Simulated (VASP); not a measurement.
The system is GaPt2.

```
Ga Pt
1.0
     0.00000    3.02432    3.02432
     3.02432    0.00000    3.02432
     3.02432    3.02432    0.00000
Ga Pt
1 2
Direct
  0.00000 0.00000 0.00000
  0.25000 0.25000 0.25000
  0.75000 0.75000 0.75000
```

The cell was built by a generator and needn't be a form met in nature.

| Item | Value |
| --- | --- |
| Program | VASP 6.6.1 |
| Task | relaxation of cell and atoms |
| Functional | PBE |
| Potentials or basis | VASP PAW PBE potentials, release 64 (Ga_d, Pt) |
| Cutoff | 600 eV |
| k mesh | 8 × 8 × 8 |
| Occupations | methfessel-paxton, width 0.1 eV |
| Spin | no spin polarisation |

At the start: pressure -11.8 GPa; volume 18.44 Å³/atom.

Q: How do energy, volume and symmetry change on relaxing?

A: Over 4 steps the energy falls by 62.7 meV/atom and the volume is 16.89 Å³/atom (-8.4 %); space group Fm-3m (No. 225, to 0.05 Å).

Step by step:
| step | energy change (eV) | largest force (eV/Å) | pressure (GPa) | volume (Å³) |
| --- | --- | --- | --- | --- |
| 1 | 0.0000 | 0.0000 | -11.75 | 55.32 |
| 2 | 0.2083 | 0.0000 | 26.27 | 45.18 |
| 3 | -0.1879 | 0.0000 | -0.45 | 50.77 |
| 4 | -0.1880 | 0.0000 | -0.04 | 50.66 |

Final structure:
```
CELL_PARAMETERS angstrom
0.00000 2.93684 2.93684
2.93684 0.00000 2.93684
2.93684 2.93684 0.00000
ATOMIC_POSITIONS crystal
Ga 0.00000 0.00000 0.00000
Pt 0.25000 0.25000 0.25000
Pt 0.75000 0.75000 0.75000
```

Cost: the PBE cell relaxation behind this (3 atoms in its input) took 5.2 min of wall time on one MPI rank of AMD EPYC 7571. Command: `mpirun -np 1 vasp_std > vasp.out`. The host was shared with other jobs, which can slow a run.
